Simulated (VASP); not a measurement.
VASP runs on MnC (a trial cell in the CrB structure, space group Cmcm) share one base input (PBE GGA, plane waves, VASP's PBE PAW potentials (set 64)) and change the settings named in each case.

### INCAR
```
ALGO = Normal
EDIFF = 1E-6
ENCUT = 520
GGA = PE
ISIF = 2
ISMEAR = 0
ISPIN = 2
LASPH = .TRUE.
LCHARG = .FALSE.
LMAXMIX = 4
LORBIT = 10
LREAL = .FALSE.
LWAVE = .FALSE.
MAGMOM = 0.0 0.0 4.0 4.0
NELM = 100
PREC = Accurate
SIGMA = 0.05
SYSTEM = MnC
```

File POSCAR:
```
MnC
1.0
  1.4663280000  -3.8748250000   0.0000000000
  1.4663280000   3.8748250000   0.0000000000
  0.0000000000   0.0000000000   2.8897240000
C Mn
2 2
Cart
  1.4663280000  -0.4959776000   0.7224310000
  1.4663280000   0.4959776000   2.1672930000
  1.4663280000  -2.7491883375   0.7224310000
  1.4663280000   2.7491883375   2.1672930000
```

File KPOINTS:
```
kpoints
0
G
 7 7 7
0 0 0
```

POTCAR, in this order: C Mn_pv (PBE.64 set). Program: vasp_std.

```tsv
change	pressure (GPa)	electronic steps
base run	-11.90	15
EDIFF = 1E-2	-8.07	10
EDIFF = 1E-3	-7.54	10
EDIFF = 1E-4	-12.15	12
EDIFF = 1E-5	-11.88	13
EDIFF = 1E-8	-11.88	19
```

At EDIFF = 1E-2 and 1E-3 the electronic loop stopped too early, so those two pressures are not converged and their exact values mean nothing. From 1E-5 on the pressure hardly moves.

The moments were started parallel, and other spin orders were not tried in this run.

Left out are runs that ran out of time, are held back, or changed the cell or the kind of run, fixed moments of cells without a moment, rows past the twelfth, gaps on odd meshes, pressures of charged cells and columns that move by less than the noise.

The structure was generated: MnC was put into the CrB type (Cmcm), which need not be its known phase. The cell was not relaxed at this level, forces remain on its atoms.
